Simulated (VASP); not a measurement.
Output of a VASP run:

**OSZICAR**
```
       N       E                     dE             d eps       ncg     rms          rms(c)
DAV:   1     0.349305225497E+02    0.34931E+02   -0.50524E+03   400   0.107E+03
DAV:   2    -0.472760755498E+01   -0.39658E+02   -0.38564E+02   482   0.187E+02
DAV:   3    -0.103359508624E+02   -0.56083E+01   -0.55922E+01   738   0.492E+01
DAV:   4    -0.106275980987E+02   -0.29165E+00   -0.29141E+00   586   0.143E+01
DAV:   5    -0.106374397758E+02   -0.98417E-02   -0.98409E-02   630   0.226E+00    0.282E+00
DAV:   6    -0.105516956206E+02    0.85744E-01   -0.10960E-01   440   0.154E+00    0.184E+00
DAV:   7    -0.105362814371E+02    0.15414E-01   -0.98107E-02   538   0.151E+00    0.580E-01
DAV:   8    -0.105382147850E+02   -0.19333E-02   -0.12371E-02   490   0.808E-01    0.198E-01
DAV:   9    -0.105382115750E+02    0.32100E-05   -0.38957E-04   588   0.149E-01    0.139E-01
DAV:  10    -0.105383514773E+02   -0.13990E-03   -0.26224E-04   422   0.113E-01    0.813E-02
DAV:  11    -0.105383571419E+02   -0.56646E-05   -0.17986E-05   474   0.393E-02    0.276E-02
DAV:  12    -0.105383637631E+02   -0.66212E-05   -0.50189E-06   468   0.189E-02    0.298E-02
DAV:  13    -0.105383608813E+02    0.28818E-05   -0.14898E-06   540   0.120E-02    0.217E-03
DAV:  14    -0.105383607325E+02    0.14882E-06   -0.79350E-08   364   0.272E-03    0.838E-04
DAV:  15    -0.105383606815E+02    0.50988E-07   -0.29876E-08   218   0.159E-03
   1 F= -.10538361E+02 E0= -.10538361E+02  d E =0.000000E+00
```

File OUTCAR:
```
------------------------ aborting loop because EDIFF is reached ----------------------------------------
  FORCE on cell =-STRESS in cart. coord.  units (eV):
  Direction    XX          YY          ZZ          XY          YZ          ZX
  --------------------------------------------------------------------------------------
  Total       -0.0127981     -0.0127981     -0.0127981      0.0000000      0.0000000     -0.0000000
  in kB       -0.3056849     -0.3056849     -0.3056849      0.0000000      0.0000000     -0.0000000
  external PRESSURE =      -0.3056849 kB  Pullay stress =       0.0000000 kB
  volume of cell :       67.08
      direct lattice vectors                 reciprocal lattice vectors
     0.000000000  3.224907630  3.224907630    -0.155043200  0.155043200  0.155043200
     3.224907630  0.000000000  3.224907630     0.155043200 -0.155043200  0.155043200
     3.224907630  3.224907630  0.000000000     0.155043200  0.155043200 -0.155043200
 POSITION                                       TOTAL-FORCE (eV/Angst)
 -----------------------------------------------------------------------------------
      1.61245      1.61245      1.61245        -0.000000      0.000000     -0.000000
      4.83736      4.83736      4.83736        -0.000000     -0.000000      0.000000
      0.00000      0.00000      0.00000         0.000000     -0.000000     -0.000000
 -----------------------------------------------------------------------------------
    total drift:                                0.000000      0.000000      0.000000
  FREE ENERGIE OF THE ION-ELECTRON SYSTEM (eV)
  ---------------------------------------------------
  free  energy   TOTEN  =       -10.5383606815 eV

  energy  without entropy=      -10.5383606815  energy(sigma->0) =      -10.53836068

 total charge

# of ion       s       p       d       tot
------------------------------------------
    1        2.017   0.054   0.000   2.071
    2        2.017   0.054   0.000   2.071
    3        1.329   2.168   0.005   3.502
--------------------------------------------------
tot          5.363   2.277   0.005   7.645
```
(Selected blocks of OUTCAR.)

POSCAR:
```
Li2Te
1
    0.0000000000     3.2249076298     3.2249076298
    3.2249076298     0.0000000000     3.2249076298
    3.2249076298     3.2249076298     0.0000000000
Li Te
2 1
Direct
  0.2500000000   0.2500000000   0.2500000000
  0.7500000000   0.7500000000   0.7500000000
  0.0000000000   0.0000000000   0.0000000000
```

### Question
Reconstruct the remaining input files.

### Answer
One answer among several that fit: the input of the run itself, PBEsol GGA, plane waves, VASP's PBE PAW potentials (set 64).

**INCAR**
```
# general
SYSTEM  = Li2Te
PREC    = Accurate
ENCUT   = 520
LREAL   = .FALSE.
LASPH   = .TRUE.   # aspherical one-centre terms

# electronic loop
EDIFF   = 1E-7
NELM    = 100
ALGO    = Normal   # blocked Davidson
LMAXMIX = 4

# smearing
ISMEAR  = -5   # tetrahedra, Bloechl

# functional
GGA     = PS   # PBEsol

# ions
ISIF    = 2   # forces and stress, cell fixed

# output
LWAVE   = .FALSE.
LCHARG  = .TRUE.
LORBIT  = 11
NEDOS   = 601   # DOS grid

# other
LEFG    = .TRUE.
```

File KPOINTS:
```
Automatic mesh
0
Gamma
7 7 7
0 0 0
```

POTCAR, in this order: Li_sv Te (PBE.64 set). Program: vasp_std.

The compound is Li2Te in the antifluorite structure. It was relaxed first.
